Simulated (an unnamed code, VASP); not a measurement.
# Cross-check of SiC between VASP and the unnamed code, part 3 of 3

One calculation is typed for both programs; each brings its own data sets. How far apart do they land? The cell is generated by rule, not measured, and may not be a known phase. The cell is taken from a series of runs on this material, whose earlier steps may have relaxed, scaled, displaced or heated it; both programs get it as it stands.

VASP 6.6.1 and the unnamed code.

So far: The starting structure; the unnamed code: zone-centre phonons, LDA; VASP: zone-centre phonons, LDA.

## Step 3: VASP: zone-centre phonons, LDA (continued)

Level of this step: LDA; plane waves and PAW (Si, C); invented cell (VASP).

Numbers of over 12 decimals in the logs are rounded to 6 here.

OUTCAR, selected parts (step 3):

```text
ion  position               nearest neighbor table
   1  0.000  0.000  0.903-   8 1.87   8 1.87   2 2.45   2 2.45
   2  0.500  0.000  0.080-   1 2.45   1 2.45   3 2.89   3 2.89
   3  0.500  0.500  0.295-   4 2.45   4 2.45   2 2.89   2 2.89
   4  0.000  0.500  0.472-   5 1.87   5 1.87   3 2.45   3 2.45
   5  0.000  0.000  0.578-   6 1.52   6 1.52   4 1.87   4 1.87
   6  0.500  0.000  0.649-   5 1.52   5 1.52   7 1.66   7 1.66
   7  0.500  0.500  0.726-   8 1.52   8 1.52   6 1.66   6 1.66
   8  0.000  0.500  0.797-   7 1.52   7 1.52   1 1.87   1 1.87

  LATTYP: Found a simple orthorhombic cell.
 ALAT       =     2.5476228350
 B/A-ratio  =     1.0851599720
 C/A-ratio  =     4.6427879606

 Subroutine GETGRP returns: Found  8 space group operations
 (whereof  4 operations were pure point group operations)

The static configuration has the point symmetry C_2v.
 The point group associated with its full space group is D_2h.

 Found     75 irreducible k-points:

   k-points           NKPTS =     75   k-points in BZ     NKDIM =     75   number of bands    NBANDS=     24

   dimension x,y,z NGX =    20 NGY =   24 NGZ =   96
   dimension x,y,z NGXF=    40 NGYF=   48 NGZF=  192

   ENCUT  =  600.0 eV  44.10 Ry    6.64 a.u.   5.09  5.52 23.62*2*pi/ulx,y,z

   NELECT =      32.0000    total number of electrons

 k-points in reciprocal lattice and weights: Automatic mesh
   0.00000000  0.00000000  0.00000000       0.004
   0.12500000  0.00000000  0.00000000       0.008
   0.25000000  0.00000000  0.00000000       0.008
   0.37500000  0.00000000  0.00000000       0.008
   0.50000000  0.00000000  0.00000000       0.004
   0.00000000  0.12500000  0.00000000       0.008
   0.12500000  0.12500000  0.00000000       0.016
   0.25000000  0.12500000  0.00000000       0.016
   0.37500000  0.12500000  0.00000000       0.016
[...]
-----------------------------------------------------------------------------------
    total drift:                                0.000000      0.000000      0.000000

 Eigenvectors and eigenvalues of the dynamical matrix
 ----------------------------------------------------

   1 f  =   35.329109 THz   221.979338 2PiTHz 1178.452227 cm-1   146.109389 meV
             X         Y         Z           dx          dy          dz
      0.000000  0.000000 10.681076     0.013175    0.000000   -0.000000
      1.273811  0.000000  0.951576     0.001128   -0.000000    0.000000
      1.273811  1.382289  3.483951    -0.001128    0.000000   -0.000000
      0.000000  1.382289  5.582523    -0.013175    0.000000    0.000000
      0.000000  0.000000  6.842329     0.405319   -0.000000   -0.000000
      1.273811  0.000000  7.672446    -0.579259   -0.000000    0.000000
      1.273811  1.382289  8.591154     0.579259    0.000000    0.000000
      0.000000  1.382289  9.421271    -0.405319   -0.000000   -0.000000

   2 f  =   33.791264 THz   212.316775 2PiTHz 1127.155250 cm-1   139.749377 meV
             X         Y         Z           dx          dy          dz
      0.000000  0.000000 10.681076    -0.000000   -0.000000   -0.038682
      1.273811  0.000000  0.951576     0.000000    0.000000    0.006761
      1.273811  1.382289  3.483951     0.000000   -0.000000    0.006761
      0.000000  1.382289  5.582523    -0.000000   -0.000000   -0.038682
      0.000000  0.000000  6.842329     0.000000    0.000000    0.523038
      1.273811  0.000000  7.672446    -0.000000    0.000000   -0.474225
      1.273811  1.382289  8.591154    -0.000000   -0.000000   -0.474225
      0.000000  1.382289  9.421271     0.000000    0.000000    0.523038

   3 f  =   33.429244 THz   210.042134 2PiTHz 1115.079551 cm-1   138.252182 meV
             X         Y         Z           dx          dy          dz
      0.000000  0.000000 10.681076    -0.000000    0.000000    0.030099
      1.273811  0.000000  0.951576     0.000000    0.000000   -0.005792
      1.273811  1.382289  3.483951     0.000000   -0.000000    0.005792
      0.000000  1.382289  5.582523    -0.000000   -0.000000   -0.030099
      0.000000  0.000000  6.842329     0.000000    0.000000    0.381910
      1.273811  0.000000  7.672446    -0.000000    0.000000   -0.594311
      1.273811  1.382289  8.591154    -0.000000   -0.000000    0.594311
      0.000000  1.382289  9.421271     0.000000   -0.000000   -0.381910

   4 f  =   33.254631 THz   208.945011 2PiTHz 1109.255100 cm-1   137.530042 meV
             X         Y         Z           dx          dy          dz
      0.000000  0.000000 10.681076     0.014880   -0.000000   -0.000000
      1.273811  0.000000  0.951576    -0.001477   -0.000000    0.000000
      1.273811  1.382289  3.483951    -0.001477    0.000000    0.000000
      0.000000  1.382289  5.582523     0.014880   -0.000000   -0.000000
      0.000000  0.000000  6.842329    -0.510009    0.000000    0.000000
      1.273811  0.000000  7.672446     0.489558    0.000000   -0.000000
      1.273811  1.382289  8.591154     0.489558    0.000000    0.000000
      0.000000  1.382289  9.421271    -0.510009    0.000000   -0.000000

   5 f  =   25.945848 THz   163.022570 2PiTHz  865.460324 cm-1   107.303356 meV
             X         Y         Z           dx          dy          dz
      0.000000  0.000000 10.681076     0.000000    0.000000   -0.250669
      1.273811  0.000000  0.951576    -0.000000    0.000000    0.021694
      1.273811  1.382289  3.483951    -0.000000   -0.000000   -0.021694
      0.000000  1.382289  5.582523    -0.000000   -0.000000    0.250669
      0.000000  0.000000  6.842329     0.000000    0.000000   -0.549992
      1.273811  0.000000  7.672446     0.000000    0.000000   -0.366337
      1.273811  1.382289  8.591154    -0.000000   -0.000000    0.366337
      0.000000  1.382289  9.421271    -0.000000    0.000000    0.549992

   6 f  =   23.805523 THz   149.574513 2PiTHz  794.066780 cm-1    98.451689 meV
             X         Y         Z           dx          dy          dz
      0.000000  0.000000 10.681076     0.000000   -0.217088   -0.000000
      1.273811  0.000000  0.951576    -0.000000    0.006965    0.000000
      1.273811  1.382289  3.483951     0.000000    0.006965   -0.000000
      0.000000  1.382289  5.582523     0.000000   -0.217088   -0.000000
      0.000000  0.000000  6.842329     0.000000    0.608523   -0.000000
      1.273811  0.000000  7.672446    -0.000000   -0.287270   -0.000000
      1.273811  1.382289  8.591154    -0.000000   -0.287270   -0.000000
      0.000000  1.382289  9.421271     0.000000    0.608523   -0.000000

   7 f  =   23.291253 THz   146.343257 2PiTHz  776.912565 cm-1    96.324838 meV
             X         Y         Z           dx          dy          dz
      0.000000  0.000000 10.681076     0.000000    0.215658    0.000000
      1.273811  0.000000  0.951576    -0.000000   -0.013622    0.000000
      1.273811  1.382289  3.483951     0.000000    0.013622   -0.000000
      0.000000  1.382289  5.582523     0.000000   -0.215658   -0.000000
      0.000000  0.000000  6.842329     0.000000    0.603303    0.000000
      1.273811  0.000000  7.672446     0.000000   -0.298884    0.000000
      1.273811  1.382289  8.591154    -0.000000    0.298884    0.000000
      0.000000  1.382289  9.421271    -0.000000   -0.603303    0.000000

   8 f  =   18.960196 THz   119.130427 2PiTHz  632.444075 cm-1    78.413036 meV
             X         Y         Z           dx          dy          dz
      0.000000  0.000000 10.681076    -0.000000   -0.251640   -0.000000
      1.273811  0.000000  0.951576     0.000000   -0.000413    0.000000
      1.273811  1.382289  3.483951     0.000000    0.000413    0.000000
      0.000000  1.382289  5.582523    -0.000000    0.251640   -0.000000
      0.000000  0.000000  6.842329     0.000000   -0.218943    0.000000
      1.273811  0.000000  7.672446     0.000000   -0.623491    0.000000
      1.273811  1.382289  8.591154    -0.000000    0.623491    0.000000
      0.000000  1.382289  9.421271    -0.000000    0.218943    0.000000

   9 f  =   18.280134 THz   114.857468 2PiTHz  609.759628 cm-1    75.600525 meV
             X         Y         Z           dx          dy          dz
      0.000000  0.000000 10.681076    -0.000000    0.000000   -0.524966
      1.273811  0.000000  0.951576     0.000000    0.000000    0.099298
      1.273811  1.382289  3.483951     0.000000   -0.000000    0.099298
      0.000000  1.382289  5.582523     0.000000   -0.000000   -0.524966
      0.000000  0.000000  6.842329    -0.000000    0.000000    0.288472
      1.273811  0.000000  7.672446    -0.000000    0.000000    0.362401
      1.273811  1.382289  8.591154     0.000000   -0.000000    0.362401
      0.000000  1.382289  9.421271     0.000000    0.000000    0.288472

  10 f  =   16.877449 THz   106.044137 2PiTHz  562.971086 cm-1    69.799487 meV
             X         Y         Z           dx          dy          dz
      0.000000  0.000000 10.681076     0.100341   -0.000000   -0.000000
      1.273811  0.000000  0.951576    -0.002704    0.000000   -0.000000
      1.273811  1.382289  3.483951     0.002704   -0.000000   -0.000000
      0.000000  1.382289  5.582523    -0.100341   -0.000000   -0.000000
      0.000000  0.000000  6.842329     0.572422   -0.000000    0.000000
      1.273811  0.000000  7.672446     0.402812    0.000000    0.000000
      1.273811  1.382289  8.591154    -0.402812   -0.000000    0.000000
      0.000000  1.382289  9.421271    -0.572422   -0.000000    0.000000

  11 f  =   14.071966 THz    88.416768 2PiTHz  469.390250 cm-1    58.196948 meV
             X         Y         Z           dx          dy          dz
      0.000000  0.000000 10.681076     0.000000    0.430849    0.000000
      1.273811  0.000000  0.951576    -0.000000   -0.001526   -0.000000
      1.273811  1.382289  3.483951    -0.000000   -0.001526   -0.000000
      0.000000  1.382289  5.582523     0.000000    0.430849   -0.000000
    [... 145 further lines ...]
      1.273811  1.382289  8.591154    -0.000000   -0.273154    0.000000
      0.000000  1.382289  9.421271    -0.000000   -0.273213    0.000000

 ELASTIC MODULI CONTR FROM IONIC RELAXATION (kBar)
 Direction    XX          YY          ZZ          XY          YZ          ZX
 --------------------------------------------------------------------------------
 XX        -315.2088     82.3564   -632.8614      0.0000     -0.0000      0.0000
 YY          82.3564   -406.5575   -297.6548      0.0000      0.0000     -0.0000
 ZZ        -632.8614   -297.6548  -2175.8892      0.0000     -0.0000      0.0000
 XY           0.0000      0.0000      0.0000      0.0000      0.0000      0.0000
 YZ          -0.0000      0.0000     -0.0000      0.0000  -2053.4639     -0.0000
 ZX           0.0000     -0.0000      0.0000      0.0000     -0.0000  -1670.0358
 --------------------------------------------------------------------------------
```

## Step 4: Differences

Known differences besides the potentials themselves: the two LDA forms differ slightly; the cutoff is 420 eV in the unnamed code and 600 eV in VASP; VASP's log shows a relativistic correction to its local exchange, the unnamed code's none. Total energies have different zeros and are not compared.

Compared:

```
              quantity  unnamed   VASP  difference
 optical mode 1 (cm⁻¹)    34.9    36.8        -1.9
 optical mode 2 (cm⁻¹)    70.1    71.5     -1.97 %
 optical mode 3 (cm⁻¹)    75.3    76.0     -0.90 %
 optical mode 4 (cm⁻¹)    81.4    82.0     -0.69 %
 optical mode 5 (cm⁻¹)   217.3   217.4     -0.03 %
 optical mode 6 (cm⁻¹)   218.3   218.7     -0.17 %
 optical mode 7 (cm⁻¹)   224.4   224.1     +0.13 %
 optical mode 8 (cm⁻¹)   270.3   268.0     +0.83 %
 optical mode 9 (cm⁻¹)   308.4   308.0     +0.13 %
optical mode 10 (cm⁻¹)   439.2   436.6     +0.61 %
optical mode 11 (cm⁻¹)   469.5   469.4     +0.03 %
optical mode 12 (cm⁻¹)   563.0   563.0     +0.00 %
optical mode 13 (cm⁻¹)   611.7   609.8     +0.31 %
optical mode 14 (cm⁻¹)   626.9   632.4     -0.87 %
optical mode 15 (cm⁻¹)   776.5   776.9     -0.05 %
optical mode 16 (cm⁻¹)   795.9   794.1     +0.24 %
optical mode 17 (cm⁻¹)   866.0   865.5     +0.07 %
optical mode 18 (cm⁻¹)  1101.9  1109.3     -0.66 %
optical mode 19 (cm⁻¹)  1113.1  1115.1     -0.18 %
optical mode 20 (cm⁻¹)  1125.1  1127.2     -0.18 %
optical mode 21 (cm⁻¹)  1172.4  1178.5     -0.51 %
```

Modes are paired by rising frequency, not by their patterns, so a pair may set unlike modes beside each other; they are those without the splitting of longitudinal modes.

## Step 5: Results

```
r.m.s. difference of the optical zone-centre modes, each program's sorted by frequency (zone-centre phonons, LDA) : 2.7 cm⁻¹
difference in optical mode 2 (zone-centre phonons, LDA)                                                           : -2.0 %
```

In words: The r.m.s. difference of the optical zone-centre modes, each program's sorted by frequency is 2.7 cm⁻¹ (zone-centre phonons, LDA). Among the rows given in per cent, the largest difference of the zone-centre phonons, LDA pair is in optical mode 2, -2.0 %. Such differences can come from data sets, numerical settings and the points named under the comparisons, not from the functional's error against experiment.

Run times and hardware (DFPT phonons, LDA, SiC, 8 atoms, k-mesh 8×8×4), on shared hosts:

| program | cutoff | hardware | wall time |
| --- | --- | --- | --- |
| VASP | 600 eV | 2 MPI ranks of AMD EPYC 9R45 (Zen 5) | not given |
| unnamed code | 420 eV | 8 threads of Arm Neoverse N1 | 37 s |

[Lines on the potential files, build, host, timing and source positions are cut from VASP's logs without a mark.]

[Logs are printed without paths, hosts, clocks, repeated set-up lines and the standing remarks that a program may print on its own settings, such as how far it seeks lower states.]

[Hosts, paths, dates, database ids (printed as entryN), source tags and the programs' standing remarks are cut or masked in the printed files.]

[VASP runs that did not converge can be left out without a line of their own.]
